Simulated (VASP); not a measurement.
Method: PBE GGA, VASP's PBE PAW potentials (set 64) (plane waves; VASP).

The input files of a VASP run:

### KPOINTS
```
Regular mesh
0
gamma
  4 4 4
0 0 0
```

**POSCAR**
```
In4P4
1.0
  5.9548575648   0.0000000000   0.0000000000
  0.0000000000   5.9548575648   0.0000000000
  0.0000000000   0.0000000000   5.9548575648
In P
4 4
Cart
  0.0000000000   0.0000000000   0.0000000000
  2.9774287824   2.9774287824   0.0000000000
  2.9774287824   0.0000000000   2.9774287824
  0.0000000000   2.9774287824   2.9774287824
  1.4887143912   1.4887143912   1.4887143912
  4.4661431736   4.4661431736   1.4887143912
  4.4661431736   1.4887143912   4.4661431736
  1.4887143912   4.4661431736   4.4661431736
```

**INCAR**
```
EDIFF  =  1E-6   # SCF stop (eV)
ISMEAR  =  0   # Gaussian
ALGO  =  Normal   # blocked Davidson
LREAL  =  .FALSE.
PREC  =  Accurate
LWAVE  =  .FALSE.
GGA  =  PE   # PBE
SYSTEM  =  In4P4
NELM  =  100   # most electronic steps
LASPH  =  .TRUE.   # aspherical one-centre terms
ENCUT  =  400   # plane-wave cut-off (eV)
EDIFFG  =  -0.02   # ionic stop
LCHARG  =  .FALSE.
NSW  =  60   # most ionic steps
LMAXMIX  =  4   # l cut-off of mixed one-centre charges
ISIF  =  3   # ions, shape and volume
IBRION  =  2
SIGMA  =  0.05
```

POTCAR, in this order: In_d P (PBE.64 set). Program: vasp_std.

Q: What will the output report for the number of irreducible k-points (NKPTS), largest plane-wave count, number of space-group operations, FFT grid (NGX, NGY, NGZ)?

A: 
| Property | Result |
|---|---|
| number of irreducible k-points (NKPTS) | 10 |
| largest plane-wave count | 3887 |
| number of space-group operations | 24 |
| FFT grid (NGX, NGY, NGZ) | 40 × 40 × 40 |

The cell is a supercell.
